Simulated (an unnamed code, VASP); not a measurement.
**In2Te3 (alpha-In2Te3 ferroelectric layer bilayer, AB) in two plane-wave programs**

Wanted: the spread between two codes on one cell, functional and k mesh. Of the first pair: The structure shown is the start of the unnamed-code relaxation below; VASP solves that cell, so the two are compared at the walk's first step.

Main program and level: unnamed code; plane waves, with VASP 6.6.1 beside it; PBEsol with D3(BJ).

**1. Set-up**

The cell holds 10 atoms: 6 Te and 4 In. Its edges and angles: a = 4.400 Å, b = 4.400 Å, c = 67.005 Å, α = 90.0°, β = 90.0°, γ = 120.0°. Vacuum lies along c.

**2. The unnamed code: relaxation, PBEsol with D3(BJ)**

The unnamed code runs on its default PAW (the set named soft_2) files.

The two programs are compared at the cell with which this relaxation starts, whose forces are those of its first step.

input.yaml

```yaml
crystal:
  lattice:
    - [4.4, 0.0, 0.0]
    - [-2.2, 3.8105117767, 0.0]
    - [0.0, 0.0, 67.0047694232]
  atoms:
    - { symbol: Te, position: [0.0, 0.0, 0.3656456132] }
    - { symbol: In, position: [0.3333333333, 0.6666666667, 0.3871338567] }
    - { symbol: Te, position: [0.3333333333, 0.6666666667, 0.4289219268] }
    - { symbol: In, position: [0.6666666667, 0.3333333333, 0.4567194989] }
    - { symbol: Te, position: [0.0, 0.0, 0.4753748873] }
    - { symbol: Te, position: [0.6666666667, 0.3333333333, 0.5246251127] }
    - { symbol: In, position: [0.0, 0.0, 0.5461133562] }
    - { symbol: Te, position: [0.0, 0.0, 0.5879014263] }
    - { symbol: In, position: [0.3333333333, 0.6666666667, 0.6156989984] }
    - { symbol: Te, position: [0.6666666667, 0.3333333333, 0.6343543868] }
  periodic: [true, true, false]
kpoints:
  mp_grid: { grid: [12, 12, 1] }
hamiltonian:
  xc: pbesol
  dispersion: d3bj
scf:
  occupations: { method: fermi_dirac, width: 0.05 }
  convergence: { dr2_threshold: 1.0e-09 }
relax:
  f_tol: 0.004
  max_steps: 90
  cell: {}
output:
  write_potential: true
  write_density: true
  volumetric_format: npy
```

Started as:

```bash
dft run input.yaml --threads 4 --pin off --max-ram 12288MiB --backend cpu --events-out ev --progress --plain --runs-dir out
```

Numbers of over 12 decimals in the logs are rounded to 6 here.

The log of the run:

```text
Warning: relax.cell: scf.convergence.dr2_threshold = 1e-9 eV is looser than the 1.27507578364e-10 eV advised for a relaxation that steers and ends on the stress (1e-10 eV for each atom of the cell: 10, times the square of relax.cell.stress_2d_tol = 0.05 N/m over 28.0 Å (the atoms' height at the walk's start and 5 Å past either face), 1.785e-2 GPa, over a crystal's default 0.05). What an SCF threshold leaves in a stress goes as its square root, and in the free energy as the threshold itself, and one threshold admits the most on a small cell: [figures from the program's tests cut] Set scf.convergence.dr2_threshold to 1.27507578364e-10 eV or tighter. [rest of the remark cut]
Engine: dft, x86_64-unknown-linux-gnu
Pseudopotentials: kind: paw
Pseudopotential: Te, paw, valence charge 16, recommended cutoff 420 eV (normal), Te.paw
Pseudopotential: In, paw, valence charge 13, recommended cutoff 420 eV (normal), In.paw
Functional definition: PBEsol
  exchange = pbesol_x
  correlation = pbesol_c
Crystal: 10 atoms, lattice volume = 1123.419 Å³
Basis set: ecut = 420 eV, 22129 PW (Γ), exchange–correlation on 60×60×900 points (8 copies of the dense FFT grid, shifted against one another)
Bands: 89, of which v1, the nominal top of the filled ones, is band 74 counted from 1 (73 counted from 0)
Symmetry: 6 space group operations
Space group: P3m1 (ITA 156), of the structure as read, at distance tolerance 1.0e-4 Å
k-points: 19 of 144 (time reversal used)
Non-local potential: Te, projectors of the file, l = 0: 2, l = 1: 2, l = 2: 2, l = 3: 2
Non-local potential: In, projectors of the file, l = 0: 2, l = 1: 2, l = 2: 2, l = 3: 2
PAW form: soft (Blöchl's): semilocal exchange-correlation on the pseudo side does not see the compensation charge
PAW frozen core: Te, regenerated for the run's functional, and the local potential with it (the file was generated under x = pbe(κ = 0.804, μ = 0.219515), c = pbe(β = 0.066725))
PAW frozen core: In, regenerated for the run's functional, and the local potential with it (the file was generated under x = pbe(κ = 0.804, μ = 0.219515), c = pbe(β = 0.066725))
PAW one-centre angular grid: Te, 590 points (default); XC on 64 Gauss nodes
PAW one-centre angular grid: In, 590 points (default); XC on 64 Gauss nodes
Initial density: superposition of atomic densities (neutral atoms: chi_scale 0, normalization atom), corrected by the library's trained network
Initial wavefunctions: pseudopotential atomic-orbital guess
Functional: x = pbesol(κ = 0.804, μ = 0.123457), c = pbesol(β = 0.046)
SCF iter   1: F=—  HF=-63515.530183 eV  |F-HF|=—  |Δ(HF+E_count)|=         —  Δρ=1.59e-3  dr2=1.77e-1  ethr=1.77e-3  ⟨swp⟩=10.8  Hψ=8723  notcnv=0  defer=64
preconditioner: auto → Resta (q_TF=auto, 1.946 Å⁻¹)  ε∞=1.7  [insulator: Δε(μ)=0.411 eV  Ē_g=12.537 eV  σ=0.050 eV  W_gap=0.93  n_scr=178 (ndim 8)  ℏωp=10.4 eV  f_vac=0.676  D(μ)=0.04/eV (n_scr^D=0)  ε∞_Penn≈1.7  vacuum switching on, ρ_ref=1.1e-2 e/Å³]
SCF iter   2: F=—  HF=-63515.854337 eV  |F-HF|=—  |Δ(HF+E_count)|=   3.24e-1  Δρ=5.59e-3  dr2=4.99e1  ethr=1.20e-4  ⟨swp⟩=4.6  Hψ=3382  notcnv=0  defer=131
preconditioner: auto → LDOS  [metal: Δε(μ)=0.057 eV  Ē_g=12.410 eV  σ=0.050 eV  W_gap=0.27  n_scr=178 (ndim 8)  ℏωp=10.4 eV  f_vac=0.676  D(μ)=6.87/eV (n_scr^D=22)  β→1.0]
SCF iter   3: F=—  HF=-63515.507213 eV  |F-HF|=—  |Δ(HF+E_count)|=   3.47e-1  Δρ=9.21e-4  dr2=7.15e-2  ethr=1.20e-4  ⟨swp⟩=4.7  Hψ=3175  notcnv=0  defer=115
SCF iter   4: F=—  HF=-63515.505058 eV  |F-HF|=—  |Δ(HF+E_count)|=   2.16e-3  Δρ=5.77e-4  dr2=6.38e-2  ethr=4.83e-5  ⟨swp⟩=3.0  Hψ=3019  notcnv=0  defer=114
SCF iter   5: F=—  HF=-63515.501596 eV  |F-HF|=—  |Δ(HF+E_count)|=   3.46e-3  Δρ=2.19e-4  dr2=4.41e-2  ethr=4.31e-5  ⟨swp⟩=2.5  Hψ=2130  notcnv=0  defer=114
SCF iter   6: F=—  HF=-63515.500365 eV  |F-HF|=—  |Δ(HF+E_count)|=   1.23e-3  Δρ=1.40e-4  dr2=2.65e-2  ethr=2.98e-5  ⟨swp⟩=1.5  Hψ=1656  notcnv=0  defer=114
SCF iter   7: F=—  HF=-63515.499502 eV  |F-HF|=—  |Δ(HF+E_count)|=   8.62e-4  Δρ=1.07e-4  dr2=1.64e-2  ethr=1.79e-5  ⟨swp⟩=1.5  Hψ=1882  notcnv=0  defer=111
SCF iter   8: F=—  HF=-63515.498678 eV  |F-HF|=—  |Δ(HF+E_count)|=   8.25e-4  Δρ=7.22e-5  dr2=7.47e-3  ethr=1.11e-5  ⟨swp⟩=1.7  Hψ=1924  notcnv=0  defer=107
SCF iter   9: F=—  HF=-63515.498099 eV  |F-HF|=—  |Δ(HF+E_count)|=   5.79e-4  Δρ=2.81e-5  dr2=8.39e-5  ethr=5.05e-6  ⟨swp⟩=2.1  Hψ=2008  notcnv=0  defer=102
[...]
WARN: The output density's exchange-correlation potential varies sharply where the density is thin. Do not read a vacuum level from v_tot or v_xc, or from such a field of the output density. On a cell that repeats whose density bears no net charge and no dipole along the vacuum's axis use v_es (v_loc + v_h of the components); under efield.dipole_correction with no amplitude use v_es + v_field, which holds any externa [...]
SCF converged after 6 iterations
Free energy (F): -63516.090163 eV
Harris-Foulkes:  -63516.090163 eV  (|F-HF|=2.91e-9)
Internal energy: -63516.079801 eV  (E = F + TS)
E sigma→0 (E₀):  -63516.084982 eV
Entropy (-TS):   -0.010362 eV (-1.036 meV/atom)
Fermi energy:    -4.659025 eV
--- Per-component energies (eV) ---
  E_band       = -3726.317658
  E_kinetic    = 2062.092483
  E_local      = -1285547.625899  (includes V_loc(G=0)·N_el)
  E_nonlocal   = -370.425721
  E_hartree    = 642326.684625
  E_xc         = -1593.764072
  E_vxc        = -1024.237452  (∫ρ·V_xc dr)
  E_paw        = -43848.778814  (= ΣΔE_a)
  E_vpaw       = -3499.482209  (= ΣTr[D̂ρ^β])
  E_aug_tail   = -0.000993  (compensation charges beyond the density's cutoff)
  E_ewald      = 623455.805622
  E_disp       = -3.259533  (pairwise vdW)
  E_core_change = 3.192501  (= ΣΔE_core)
  E_smearing   = -0.010362  (= −TS)
  E_closure    = -0.000000  (closes the sum)
  Σ components = -63516.090163   (vs F -63516.090163, Δ=0.00e0)
--- Forces (eV/Å), atoms counted from 1 ---
  atom   1  Te     0.00000000    -0.00000000    -0.00047903
  atom   2  In    -0.00000000     0.00000000    -0.00361216
  atom   3  Te     0.00000000     0.00000000     0.00108100
  atom   4  In     0.00000000     0.00000000     0.00200810
  atom   5  Te     0.00000000     0.00000000    -0.00177181
  atom   6  Te     0.00000000    -0.00000000     0.00023795
  atom   7  In     0.00000000     0.00000000    -0.00058681
  atom   8  Te     0.00000000    -0.00000000     0.00079253
  atom   9  In     0.00000000     0.00000000     0.00244666
  atom  10  Te     0.00000000     0.00000000    -0.00011572
  max |Σ_I F_I| component: 7.19e-7 eV/Å
--- 2D stress c σ (N/m, compression-positive) ---
       -0.008406      -0.000000      -0.000000
       -0.000000      -0.008406      -0.000000
       -0.000000      -0.000000      -0.000000
  P = ½ c Tr σ = -0.0084 N/m
--- Band table (eV; the first three rows and the last of 19) ---
  k-point 0: bands = [... 70 lower, -5.1155, -5.1155, -4.8265, -4.8265, -4.4965, -3.8893, -3.1453, -2.7732, ... 11 higher]
  k-point 1: bands = [... 70 lower, -5.3638, -5.2547, -5.1046, -4.7414, -4.0794, -3.4708, -2.9241, -2.6087, ... 11 higher]
  k-point 2: bands = [... 70 lower, -5.6407, -5.4391, -5.2467, -4.7163, -3.7449, -3.1585, -3.0808, -2.5221, ... 11 higher]
  k-point 18: bands = [... 70 lower, -6.8628, -6.6303, -5.8681, -5.3435, -3.7696, -3.7055, -3.2696, -2.9045, ... 11 higher]
  the weakly bound empty levels are not read free of the cell's end (no_gap_told)
--- Relaxed structure (6 steps of the walk, 6 accepted, 1 SCFs on fresh bases) ---
  F+E_penalty+E_count = -63516.09016294 eV   max|allowed force component| = 3.612e-3 eV/Å   (the final SCF, on the basis selected at the relaxed cell)
  cell:  # Å, volume = 1046.7643 Å³
    - [4.247235, 0, 0]
    - [-2.123617, 3.678213, 0]
    - [0, 0, 67.0047694232]
  atoms:
    - { symbol: Te, position: [6.870578989316242e-18, 3.0781463244555815e-18, 0.370376] }
    - { symbol: In, position: [0.333333, 0.666667, 0.390998] }
    - { symbol: Te, position: [0.333333, 0.666667, 0.431358] }
    - { symbol: In, position: [0.666667, 0.333333, 0.457387] }
    - { symbol: Te, position: [6.291966916558744e-18, 2.81891742572468e-18, 0.479707] }
    - { symbol: Te, position: [0.666667, 0.333333, 0.522885] }
    - { symbol: In, position: [-3.891950407296225e-18, -1.7436656881190335e-18, 0.543434] }
    - { symbol: Te, position: [-5.834615347233982e-18, -2.614015472877602e-18, 0.583884] }
    - { symbol: In, position: [0.333333, 0.666667, 0.610090] }
    - { symbol: Te, position: [0.666667, 0.333333, 0.632370] }
```

The job ended after 5.3 min (4 threads of Intel Xeon Platinum 8488C (Sapphire Rapids), shared host; peak memory 3 GiB).

Reading the cycles: dr2 is the Hartree energy of the density residual (eV), the measure of convergence; HF is the Harris–Foulkes estimate of the energy, which meets the free energy F at convergence.

(Continued in part 2 of 2.)

[Lines on the potential files, build, host, timing and source positions are cut from VASP's logs without a mark.]

[Logs are printed without paths, hosts, clocks, repeated set-up lines and the standing remarks that a program may print on its own settings, such as how far it seeks lower states.]

[Hosts, paths, dates, database ids (printed as entryN), source tags and the programs' standing remarks are cut or masked in the printed files.]

[VASP runs that did not converge can be left out without a line of their own.]
